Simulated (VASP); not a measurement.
Method: PBE GGA, VASP's PBE PAW potentials (set 64) (plane waves; VASP 6.6.1).

The input files of a VASP run:

### KPOINTS
```
Automatic mesh
0
Gamma
6 6 6
0 0 0
```

**POSCAR**
```
Na2S
1
    0.0000000000     3.0522219065     3.0522219065
    3.0522219065     0.0000000000     3.0522219065
    3.0522219065     3.0522219065     0.0000000000
Na S
2 1
Direct
  0.2500000000   0.2500000000   0.2500000000
  0.7500000000   0.7500000000   0.7500000000
  0.0000000000   0.0000000000   0.0000000000
```

### INCAR
```
SYSTEM = Na2S
PREC = Accurate; ENCUT = 500; LREAL = .FALSE.
LASPH = .TRUE.
EDIFF = 1E-6; NELM = 100; ALGO = Normal
ISMEAR = 0; SIGMA = 0.05
GGA = PE
IBRION = 2; NSW = 40; ISIF = 3
EDIFFG = -0.02; PSTRESS = 200
LWAVE = .FALSE.; LCHARG = .FALSE.
```

POTCAR, in this order: Na_pv S (PBE.64 set). Program: vasp_std.

Output of the run:

### OUTCAR
```
 ion  position               nearest neighbor table
   1  0.250  0.250  0.250-   3 2.64   3 2.64   3 2.64   3 2.64
   2  0.750  0.750  0.750-   3 2.64   3 2.64   3 2.64   3 2.64
   3  0.000  0.000  0.000-   2 2.64   2 2.64   2 2.64   1 2.64   2 2.64   1 2.64   1 2.64   1 2.64
  LATTYP: Found a face centered cubic cell.
 ALAT       =     6.1044438130
 Subroutine PRICEL returns:
 Original cell was already a primitive cell.
 Subroutine GETGRP returns: Found 48 space group operations
The static configuration has the point symmetry O_h .
The dynamic configuration has the point symmetry O_h .
 Subroutine INISYM returns: Found 48 space group operations
 Subroutine IBZKPT returns following result:
 Found     16 irreducible k-points:

 Following reciprocal coordinates:
            Coordinates               Weight
  0.000000  0.000000  0.000000      1.000000
  0.166667  0.000000  0.000000      8.000000
  0.333333  0.000000  0.000000      8.000000
  0.500000  0.000000  0.000000      4.000000
  0.166667  0.166667  0.000000      6.000000
  0.333333  0.166667  0.000000     24.000000
  0.500000  0.166667  0.000000     24.000000
 -0.333333  0.166667  0.000000     24.000000
...
```

### OSZICAR
```
       N       E                     dE             d eps       ncg     rms          rms(c)
DAV:   1     0.156298344676E+03    0.15630E+03   -0.10844E+04   454   0.156E+03
DAV:   2     0.151945392140E+01   -0.15478E+03   -0.15221E+03   472   0.392E+02
DAV:   3    -0.102455825083E+02   -0.11765E+02   -0.11729E+02   538   0.104E+02
DAV:   4    -0.104598479969E+02   -0.21427E+00   -0.21405E+00   568   0.150E+01
DAV:   5    -0.104639720824E+02   -0.41241E-02   -0.41238E-02   566   0.205E+00    0.403E+00
DAV:   6    -0.967475432166E+01    0.78922E+00   -0.16041E+00   606   0.742E+00    0.355E+00
DAV:   7    -0.960606159214E+01    0.68693E-01   -0.29304E-01   472   0.306E+00    0.220E+00
DAV:   8    -0.961316850284E+01   -0.71069E-02   -0.12920E-02   484   0.133E+00    0.297E-01
DAV:   9    -0.961458121621E+01   -0.14127E-02   -0.40493E-03   550   0.675E-01    0.122E-01
DAV:  10    -0.961475418780E+01   -0.17297E-03   -0.78289E-04   468   0.208E-01    0.497E-02
DAV:  11    -0.961478353096E+01   -0.29343E-04   -0.75675E-05   484   0.112E-01    0.391E-02
DAV:  12    -0.961478869444E+01   -0.51635E-05   -0.17526E-05   490   0.247E-02    0.212E-02
DAV:  13    -0.961478829963E+01    0.39480E-06   -0.11141E-06   440   0.639E-03
   1 F= -.25157793E+01 E0= -.25157793E+01  d E =-.251578E+01
       N       E                     dE             d eps       ncg     rms          rms(c)
DAV:   1    -0.117993553771E+02   -0.21846E+01   -0.74992E+01   550   0.146E+02    0.147E+01
DAV:   2    -0.935047871808E+01    0.24489E+01   -0.37751E+00   544   0.299E+01    0.637E+00
DAV:   3    -0.868270773413E+01    0.66777E+00   -0.12868E+00   550   0.171E+01    0.385E+00
DAV:   4    -0.866295619441E+01    0.19752E-01   -0.40933E-02   454   0.264E+00    0.317E+00
DAV:   5    -0.862738345691E+01    0.35573E-01   -0.72974E-03   564   0.116E+00    0.205E-01
DAV:   6    -0.862708198596E+01    0.30147E-03   -0.75483E-04   522   0.434E-01    0.717E-02
DAV:   7    -0.862701974127E+01    0.62245E-04   -0.69288E-05   514   0.144E-01    0.424E-02
DAV:   8    -0.862701645561E+01    0.32857E-05   -0.51809E-06   490   0.225E-02    0.113E-02
DAV:   9    -0.862701589770E+01    0.55791E-06   -0.46146E-07   224   0.125E-02
   2 F= -.26802771E+01 E0= -.26802771E+01  d E =-.164498E+00
       N       E                     dE             d eps       ncg     rms          rms(c)
DAV:   1    -0.935376412436E+01   -0.72675E+00   -0.91196E+00   550   0.615E+01    0.410E+00
DAV:   2    -0.911009461680E+01    0.24367E+00   -0.33281E-01   544   0.896E+00    0.195E+00
DAV:   3    -0.903932032029E+01    0.70774E-01   -0.12884E-01   550   0.577E+00    0.807E-01
DAV:   4    -0.903536734589E+01    0.39530E-02   -0.39851E-03   454   0.781E-01    0.501E-01
DAV:   5    -0.903363674912E+01    0.17306E-02   -0.29228E-04   530   0.261E-01    0.111E-01
DAV:   6    -0.903361876286E+01    0.17986E-04   -0.36422E-05   516   0.107E-01    0.517E-02
DAV:   7    -0.903361424750E+01    0.45154E-05   -0.80224E-06   454   0.404E-02    0.534E-03
DAV:   8    -0.903361456633E+01   -0.31883E-06   -0.18205E-07   326   0.422E-03
   3 F= -.27348271E+01 E0= -.27348271E+01  d E =-.219048E+00
```

**OUTCAR**
```
------------------------ aborting loop because EDIFF is reached ----------------------------------------
  FORCE on cell =-STRESS in cart. coord.  units (eV):
  Direction    XX          YY          ZZ          XY          YZ          ZX
  --------------------------------------------------------------------------------------
  Total        6.3031241      6.3031241      6.3031241      0.0000000      0.0000000      0.0000000
  in kB      200.1376973    200.1376973    200.1376973      0.0000000      0.0000000      0.0000000
  external PRESSURE =       0.1376973 kB  Pullay stress =     200.0000000 kB
  volume of cell :       50.46
      direct lattice vectors                 reciprocal lattice vectors
     0.000000000  2.932935521  2.932935521    -0.170477665  0.170477665  0.170477665
     2.932935521  0.000000000  2.932935521     0.170477665 -0.170477665  0.170477665
     2.932935521  2.932935521  0.000000000     0.170477665  0.170477665 -0.170477665
 POSITION                                       TOTAL-FORCE (eV/Angst)
 -----------------------------------------------------------------------------------
      1.46647      1.46647      1.46647        -0.000000     -0.000000     -0.000000
      4.39940      4.39940      4.39940         0.000000      0.000000      0.000000
      0.00000      0.00000      0.00000        -0.000000     -0.000000     -0.000000
 -----------------------------------------------------------------------------------
    total drift:                               -0.000000     -0.000000      0.000000
  FREE ENERGIE OF THE ION-ELECTRON SYSTEM (eV)
  ---------------------------------------------------
  free  energy   TOTEN  =        -9.0336145663 eV

  energy  without entropy=       -9.0336145663  energy(sigma->0) =       -9.03361457
  enthalpy is  TOTEN    =        -2.7348270966 eV   P V=        6.2987874697

 reached required accuracy - stopping structural energy minimisation
```
(Selected blocks of OUTCAR.)

### CONTCAR
```
Na2S
   1.00000000000000
     0.0000000000000000    2.9329355207014705    2.9329355207014705
     2.9329355207014705    0.0000000000000000    2.9329355207014705
     2.9329355207014705    2.9329355207014705    0.0000000000000000
  Na              S
     2     1
Direct
     0.2500000000000000    0.2500000000000000    0.2500000000000000
     0.7500000000000000    0.7500000000000000    0.7500000000000000
     0.0000000000000000    0.0000000000000000    0.0000000000000000
```

Energy and stress use the plane-wave basis of the starting cell.

The compound is Na2S in the antifluorite structure. This run relaxes it under an external pressure of 20 GPa. Symmetry was kept, so distortions that lower it aren't found.
